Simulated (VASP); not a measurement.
All values below come from PBE GGA, VASP's PBE PAW potentials (set 64) (plane waves; VASP 6.6.1).

VASP input:

**INCAR**
```
SYSTEM = AlGa31As32
PREC = Normal
ENCUT = 400
EDIFF = 1E-5
NELM = 100
ALGO = Fast
LREAL = Auto
LASPH = .TRUE.
ISMEAR = 0
SIGMA = 0.05
GGA = PE
LMAXMIX = 4
LWAVE = .FALSE.
LCHARG = .FALSE.
NELMIN = 4
ISYM = 0
NELECT = 258.0
IBRION = 2
ISIF = 2
NSW = 60
EDIFFG = -0.03
```

KPOINTS:
```
Automatic mesh
0
Gamma
1 1 1
0 0 0
```

**POSCAR**
```
AlGa31As32
1
   11.5222104212    -0.0000000000    -0.0000000000
   -0.0000000000    11.5222104212     0.0000000000
    0.0000000000     0.0000000000    11.5222104212
Ga As Al
31 32 1
Direct
  0.5000000000   0.0000000000   0.0000000000
  0.7500000000   0.2500000000   0.0000000000
  0.7500000000   0.0000000000   0.2500000000
  0.0000000000   0.0000000000   0.0000000000
  0.2500000000   0.2500000000   0.0000000000
  0.5000000000   0.5000000000   0.0000000000
  0.7500000000   0.7500000000   0.0000000000
  0.2500000000   0.0000000000   0.2500000000
  0.5000000000   0.2500000000   0.2500000000
  0.7500000000   0.5000000000   0.2500000000
  0.5000000000   0.0000000000   0.5000000000
  0.7500000000   0.2500000000   0.5000000000
  0.7500000000   0.0000000000   0.7500000000
  0.0000000000   0.5000000000   0.0000000000
  0.2500000000   0.7500000000   0.0000000000
  0.0000000000   0.2500000000   0.2500000000
  0.2500000000   0.5000000000   0.2500000000
  0.5000000000   0.7500000000   0.2500000000
  0.0000000000   0.0000000000   0.5000000000
  0.2500000000   0.2500000000   0.5000000000
  0.7500000000   0.7500000000   0.5000000000
  0.2500000000   0.0000000000   0.7500000000
  0.5000000000   0.2500000000   0.7500000000
  0.7500000000   0.5000000000   0.7500000000
  0.0000000000   0.7500000000   0.2500000000
  0.0000000000   0.5000000000   0.5000000000
  0.2500000000   0.7500000000   0.5000000000
  0.0000000000   0.2500000000   0.7500000000
  0.2500000000   0.5000000000   0.7500000000
  0.5000000000   0.7500000000   0.7500000000
  0.0000000000   0.7500000000   0.7500000000
  0.6250000000   0.1250000000   0.1250000000
  0.8750000000   0.3750000000   0.1250000000
  0.8750000000   0.1250000000   0.3750000000
  0.1250000000   0.1250000000   0.1250000000
  0.3750000000   0.3750000000   0.1250000000
  0.6250000000   0.6250000000   0.1250000000
  0.8750000000   0.8750000000   0.1250000000
  0.3750000000   0.1250000000   0.3750000000
  0.6254130000   0.3791350000   0.3785160000
  0.8750000000   0.6250000000   0.3750000000
  0.6250000000   0.1250000000   0.6250000000
  0.8750000000   0.3750000000   0.6250000000
  0.8750000000   0.1250000000   0.8750000000
  0.1250000000   0.6250000000   0.1250000000
  0.3750000000   0.8750000000   0.1250000000
  0.1250000000   0.3750000000   0.3750000000
  0.3759360000   0.6266890000   0.3753570000
  0.6250000000   0.8750000000   0.3750000000
  0.1250000000   0.1250000000   0.6250000000
  0.3760740000   0.3791450000   0.6264650000
  0.6228940000   0.6213760000   0.6265390000
  0.8750000000   0.8750000000   0.6250000000
  0.3750000000   0.1250000000   0.8750000000
  0.6250000000   0.3750000000   0.8750000000
  0.8750000000   0.6250000000   0.8750000000
  0.1250000000   0.8750000000   0.3750000000
  0.1250000000   0.6250000000   0.6250000000
  0.3750000000   0.8750000000   0.6250000000
  0.1250000000   0.3750000000   0.8750000000
  0.3750000000   0.6250000000   0.8750000000
  0.6250000000   0.8750000000   0.8750000000
  0.1250000000   0.8750000000   0.8750000000
  0.4995300000   0.4975620000   0.5034130000
```

POTCAR, in this order: Ga As Al (PBE.64 set). Program: vasp_gam.

The run wrote:

File OSZICAR:
```
       N       E                     dE             d eps       ncg     rms          rms(c)
DAV:   1     0.154412931234E+04    0.15441E+04   -0.93389E+04   324   0.112E+03
DAV:   2    -0.615556708548E+02   -0.16057E+04   -0.15345E+04   408   0.201E+02
DAV:   3    -0.254400742028E+03   -0.19285E+03   -0.18705E+03   384   0.709E+01
DAV:   4    -0.261530790252E+03   -0.71300E+01   -0.70300E+01   376   0.139E+01
DAV:   5    -0.261713370781E+03   -0.18258E+00   -0.18181E+00   400   0.217E+00    0.211E+01
RMM:   6    -0.255898140059E+03    0.58152E+01   -0.84554E+00   324   0.400E+00    0.124E+01
RMM:   7    -0.255135702521E+03    0.76244E+00   -0.12229E+01   324   0.471E+00    0.290E+00
RMM:   8    -0.255054829721E+03    0.80873E-01   -0.21978E+00   324   0.253E+00    0.108E+00
RMM:   9    -0.254988622526E+03    0.66207E-01   -0.28364E-01   328   0.871E-01    0.263E-01
RMM:  10    -0.255000273105E+03   -0.11651E-01   -0.71717E-02   328   0.391E-01    0.361E-01
RMM:  11    -0.254993585404E+03    0.66877E-02   -0.25848E-02   324   0.258E-01    0.630E-02
RMM:  12    -0.254994533079E+03   -0.94767E-03   -0.71490E-03   328   0.122E-01    0.117E-01
RMM:  13    -0.254993968841E+03    0.56424E-03   -0.94055E-04   324   0.579E-02    0.498E-02
RMM:  14    -0.254993909853E+03    0.58988E-04   -0.79139E-04   326   0.388E-02    0.496E-03
RMM:  15    -0.254993916492E+03   -0.66388E-05   -0.87571E-05   306   0.174E-02
   1 F= -.25499392E+03 E0= -.25499392E+03  d E =-.254994E+03
       N       E                     dE             d eps       ncg     rms          rms(c)
DAV:   1    -0.255032882439E+03   -0.38973E-01   -0.14385E+00   368   0.211E+00    0.391E-01
RMM:   2    -0.255040291426E+03   -0.74090E-02   -0.88269E-02   324   0.513E-01    0.129E-01
RMM:   3    -0.255041202307E+03   -0.91088E-03   -0.12291E-02   328   0.201E-01    0.729E-02
RMM:   4    -0.255041267793E+03   -0.65486E-04   -0.23270E-03   331   0.854E-02    0.302E-02
RMM:   5    -0.255041317950E+03   -0.50157E-04   -0.52273E-04   349   0.399E-02    0.190E-02
RMM:   6    -0.255041324146E+03   -0.61962E-05   -0.87699E-05   288   0.180E-02
   2 F= -.25504132E+03 E0= -.25504132E+03  d E =-.474077E-01
       N       E                     dE             d eps       ncg     rms          rms(c)
DAV:   1    -0.255044762877E+03   -0.34449E-02   -0.28562E-01   352   0.942E-01    0.177E-01
RMM:   2    -0.255046273457E+03   -0.15106E-02   -0.17944E-02   324   0.233E-01    0.576E-02
RMM:   3    -0.255046470269E+03   -0.19681E-03   -0.25514E-03   328   0.927E-02    0.325E-02
RMM:   4    -0.255046485883E+03   -0.15614E-04   -0.46427E-04   327   0.392E-02    0.143E-02
RMM:   5    -0.255046496524E+03   -0.10641E-04   -0.10987E-04   296   0.188E-02    0.857E-03
RMM:   6    -0.255046498113E+03   -0.15889E-05   -0.18909E-05   211   0.846E-03
   3 F= -.25504650E+03 E0= -.25504650E+03  d E =-.525816E-01
       N       E                     dE             d eps       ncg     rms          rms(c)
DAV:   1    -0.255048422115E+03   -0.19256E-02   -0.82443E-02   352   0.529E-01    0.101E-01
RMM:   2    -0.255048882523E+03   -0.46041E-03   -0.56711E-03   324   0.133E-01    0.310E-02
RMM:   3    -0.255048954387E+03   -0.71864E-04   -0.85243E-04   328   0.535E-02    0.192E-02
RMM:   4    -0.255048958644E+03   -0.42570E-05   -0.14364E-04   326   0.220E-02    0.855E-03
RMM:   5    -0.255048961398E+03   -0.27542E-05   -0.31768E-05   226   0.104E-02
   4 F= -.25504896E+03 E0= -.25504896E+03  d E =-.246329E-02
       N       E                     dE             d eps       ncg     rms          rms(c)
DAV:   1    -0.255049139721E+03   -0.18108E-03   -0.24371E-02   368   0.288E-01    0.555E-02
RMM:   2    -0.255049279967E+03   -0.14025E-03   -0.17123E-03   324   0.734E-02    0.171E-02
RMM:   3    -0.255049302851E+03   -0.22884E-04   -0.26505E-04   328   0.298E-02    0.107E-02
RMM:   4    -0.255049304457E+03   -0.16053E-05   -0.44451E-05   250   0.122E-02
   5 F= -.25504930E+03 E0= -.25504930E+03  d E =-.280634E-02
       N       E                     dE             d eps       ncg     rms          rms(c)
DAV:   1    -0.255049814928E+03   -0.51208E-03   -0.10982E-02   342   0.199E-01    0.397E-02
RMM:   2    -0.255049868129E+03   -0.53200E-04   -0.70339E-04   324   0.492E-02    0.144E-02
RMM:   3    -0.255049878902E+03   -0.10774E-04   -0.12144E-04   315   0.205E-02    0.894E-03
RMM:   4    -0.255049878939E+03   -0.36589E-07   -0.15134E-05   200   0.795E-03
   6 F= -.25504988E+03 E0= -.25504988E+03  d E =-.574482E-03
       N       E                     dE             d eps       ncg     rms          rms(c)
DAV:   1    -0.255050021218E+03   -0.14232E-03   -0.20746E-02   344   0.274E-01    0.545E-02
RMM:   2    -0.255050122300E+03   -0.10108E-03   -0.13453E-03   324   0.677E-02    0.195E-02
RMM:   3    -0.255050143930E+03   -0.21630E-04   -0.23679E-04   343   0.284E-02    0.124E-02
RMM:   4    -0.255050144052E+03   -0.12174E-06   -0.28937E-05   222   0.110E-02
   7 F= -.25505014E+03 E0= -.25505014E+03  d E =-.839595E-03
       N       E                     dE             d eps       ncg     rms          rms(c)
DAV:   1    -0.255050317433E+03   -0.17350E-03   -0.11525E-02   360   0.202E-01    0.363E-02
RMM:   2    -0.255050373211E+03   -0.55778E-04   -0.68323E-04   324   0.479E-02    0.124E-02
RMM:   3    -0.255050384334E+03   -0.11123E-04   -0.11621E-04   298   0.200E-02    0.821E-03
RMM:   4    -0.255050384851E+03   -0.51703E-06   -0.15484E-05   202   0.789E-03
   8 F= -.25505038E+03 E0= -.25505038E+03  d E =-.240800E-03
```

OUTCAR:
```
------------------------ aborting loop because EDIFF is reached ----------------------------------------
  FORCE on cell =-STRESS in cart. coord.  units (eV):
  Direction    XX          YY          ZZ          XY          YZ          ZX
  --------------------------------------------------------------------------------------
  Total       31.5062247     31.5023976     31.5017827      0.0612636     -0.0031864      0.0276715
  in kB       32.9989060     32.9948976     32.9942536      0.0641661     -0.0033374      0.0289825
  external PRESSURE =      32.9960190 kB  Pullay stress =       0.0000000 kB
  volume of cell :     1529.70
      direct lattice vectors                 reciprocal lattice vectors
    11.522210421  0.000000000  0.000000000     0.086788903  0.000000000  0.000000000
     0.000000000 11.522210421  0.000000000     0.000000000  0.086788903  0.000000000
     0.000000000  0.000000000 11.522210421     0.000000000  0.000000000  0.086788903
  FREE ENERGIE OF THE ION-ELECTRON SYSTEM (eV)
  ---------------------------------------------------
  free  energy   TOTEN  =      -255.0503848512 eV

  energy  without entropy=     -255.0503848512  energy(sigma->0) =     -255.05038485

 reached required accuracy - stopping structural energy minimisation
```
(Selected blocks of OUTCAR.)

File CONTCAR:
```
AlGa31As32
   1.00000000000000
    11.5222104212000005    0.0000000000000000    0.0000000000000000
     0.0000000000000000   11.5222104212000005    0.0000000000000000
     0.0000000000000000    0.0000000000000000   11.5222104212000005
  Ga              As              Al
    31    32     1
Direct
     0.5000011144266144    0.0001645536625386    0.0002018767379154
     0.7499630441854026    0.2498506659503602    0.0001259373699263
     0.7499304430762367    0.9998098868729811    0.2501338844368954
     0.9999790580555902    0.9999772665191220    0.9999698565899899
     0.2502356943066086    0.2501170484452234    0.0004140263365326
     0.4998985061250069    0.4998864498827834    0.0002160512800163
     0.7499294111504180    0.7499770590694774    0.0001448008233895
     0.2502071565527936    0.0004594034387154    0.2502012205858248
     0.5002354026310324    0.2507202949525063    0.2507622512390499
     0.7499103577953574    0.5005471007169702    0.2503605371755994
     0.4999268233263217    0.0000772664617368    0.4999085078964217
     0.7498214167014338    0.2502645150714102    0.5003932027977457
     0.7499424912862434    0.0001590817543980    0.7498962091099995
     0.9999223500075234    0.5000076140617146    0.0003049384525265
     0.2499057986524585    0.7500782639625747    0.0000916852439964
     0.0002793011417823    0.2501625562045520    0.2501338207778519
     0.2504437528620242    0.4999915742431171    0.2504180711276240
     0.5004073548894084    0.7499880293530889    0.2502196533469593
     0.9998539643645286    0.9999856464332694    0.5000590507167961
     0.2503232805688210    0.2504022194338697    0.5000505652721206
     0.7494140264648143    0.7493976366741650    0.5002455254912811
     0.2500241005531879    0.9998600880386765    0.7499358107205623
     0.5003030972139630    0.2500903779653754    0.7500252586795368
     0.7501652133750917    0.4993649907006295    0.7503498747164664
     0.9998326086633564    0.7500146079936911    0.2501109837208058
     0.0000506863312159    0.4999419475008659    0.4998827027850603
     0.2501646633529701    0.7500010997291491    0.5002556385273345
     0.9999660064824583    0.2499152987473324    0.7499551364868453
     0.2495362020339746    0.5007227367871651    0.7504533567808978
     0.4996637822919867    0.7500015435654980    0.7501372095469994
     0.0000220450307956    0.7501311923267322    0.7498792969505962
     0.6248411368215934    0.1251736729613336    0.1253915647270986
     0.8748388738047427    0.3751044263110100    0.1252709204050678
     0.8748863821214318    0.1251676892729914    0.3751124249522671
     0.1250002148333908    0.1250143724954367    0.1250166472765630
     0.3751636900605342    0.3750436442918227    0.1253008995803964
     0.6249522610008661    0.6249753792909328    0.1250029400064631
     0.8749792932902815    0.8750148976705091    0.1249952717217371
     0.3751604465483628    0.1253011504716065    0.3751207879669309
     0.6246120851054092    0.3759653280961693    0.3759306802261216
     0.8749885389502056    0.6251058919464303    0.3752171447274134
     0.6249186747230753    0.1249974533621462    0.6249476904126041
     0.8751693093414843    0.3749759862120647    0.6250125005927775
     0.8749965054432125    0.1249699615601431    0.8750045821301659
     0.1250875470916716    0.6248646524118618    0.1252517473352925
     0.3751002932410410    0.8750358004753708    0.1252092462143032
     0.1251704206941793    0.3750849848734661    0.3750695935969574
     0.3755951380486178    0.6247383021646890    0.3756111680674730
     0.6250488528164654    0.8749318998460788    0.3752166693240628
     0.1251137062293386    0.1250466061204913    0.6248947225940581
     0.3752216258820388    0.3757117666673924    0.6251094732546010
     0.6244557100828199    0.6242596471404402    0.6251142883025492
     0.8747326143753553    0.8748738058025104    0.6248746725791405
     0.3750575786991768    0.1250682107026434    0.8749864101927498
     0.6249789289664042    0.3748752877963991    0.8752825220687410
     0.8750442752072728    0.6249556377618793    0.8750436619936290
     0.1250977798037065    0.8750689041174341    0.3751139042668354
     0.1248550008432041    0.6251004416073346    0.6248953280822890
     0.3750580622841884    0.8750567610350479    0.6249899411352298
     0.1249354412942456    0.3750034031395808    0.8751985230782606
     0.3749617375785951    0.6250860980399061    0.8752954112217201
     0.6249209488621351    0.8750799008808271    0.8750313907215083
     0.1249714974255695    0.8750234752375768    0.8749910738374418
     0.4996732746299739    0.5001635437167835    0.5005492556839890
```

The cell is charged, with a uniform compensating background, and its energy and pressure are printed without correction for that. The supercell is sampled at Γ alone, which is coarse: total energies, pressure and levels can be off, energies of defects by several tenths of an eV.

The cell is a supercell with a defect, built from GaAs (zinc blende): Al_Ga, charge -2. Al has as many valence electrons as the Ga it replaces, so the two extra electrons fill the bottom of the host's conduction band and not a level bound to the defect: this is no true charge state of Al_Ga. The run is not spin-polarised, so no state with unpaired spins was tried.
